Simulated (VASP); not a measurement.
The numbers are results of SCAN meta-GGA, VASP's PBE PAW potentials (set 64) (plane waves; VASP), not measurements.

The input files of a VASP run:

File KPOINTS_OPT:
```
k-points along high-symmetry lines
10
Line-mode
Reciprocal
  0.000000   0.000000   0.000000 ! GAMMA
  0.500000   0.000000   0.500000 ! X

  0.500000   0.000000   0.500000 ! X
  0.625000   0.250000   0.625000 ! U

  0.375000   0.375000   0.750000 ! K
  0.000000   0.000000   0.000000 ! GAMMA

  0.000000   0.000000   0.000000 ! GAMMA
  0.500000   0.500000   0.500000 ! L

  0.500000   0.500000   0.500000 ! L
  0.500000   0.250000   0.750000 ! W

  0.500000   0.250000   0.750000 ! W
  0.500000   0.000000   0.500000 ! X
```

**KPOINTS**
```
Automatic mesh
0
Gamma
8 8 8
0 0 0
```

**POSCAR**
```
SrSe
1
    0.0000000000     3.1348166577     3.1348166577
    3.1348166577     0.0000000000     3.1348166577
    3.1348166577     3.1348166577     0.0000000000
Sr Se
1 1
Direct
  0.0000000000   0.0000000000   0.0000000000
  0.5000000000   0.5000000000   0.5000000000
```

**INCAR**
```
# general
SYSTEM =SrSe
PREC   =Accurate
ENCUT  =520
LREAL  =.FALSE.   # projection in real space or not
LASPH  =.TRUE.   # aspherical one-centre terms

# electronic loop
EDIFF  =1E-7   # SCF stop (eV)
NELM   =100   # most electronic steps
ALGO   =Normal   # blocked Davidson
LMAXMIX=4
LMIXTAU=.TRUE.

# smearing
ISMEAR =-5   # tetrahedra, Bloechl

# functional
METAGGA=SCAN

# ions
ISIF   =2   # forces and stress, cell fixed

# output
LWAVE  =.FALSE.
LCHARG =.FALSE.
LORBIT =11
NEDOS  =601   # DOS grid
```

POTCAR, in this order: Sr_sv Se (PBE.64 set). Program: vasp_std.

What does the run give for the energy per atom (σ→0), band gap (over mesh and band path)?

| Item | Value |
|---|---|
| energy per atom (σ→0) | -2269.3 kJ/mol of atoms |
| band gap (over mesh and band path) | 2.64 eV |

OSZICAR:
```
...
DAV:  24    -0.470398996748E+02    0.21427E-05   -0.48914E-07   740   0.973E-03    0.323E-03
DAV:  25    -0.470399011885E+02   -0.15138E-05   -0.34031E-07   776   0.813E-03    0.235E-03
DAV:  26    -0.470399005781E+02    0.61044E-06   -0.51471E-07   732   0.118E-02    0.225E-03
DAV:  27    -0.470399006386E+02   -0.60486E-07   -0.23039E-08   532   0.229E-03
   1 F= -.47039901E+02 E0= -.47039901E+02  d E =0.000000E+00
       N       E                     dE             ncg
       N       E                     dE             ncg
       N       E                     dE             ncg
```

The compound is SrSe in the rock salt structure. It was relaxed first.
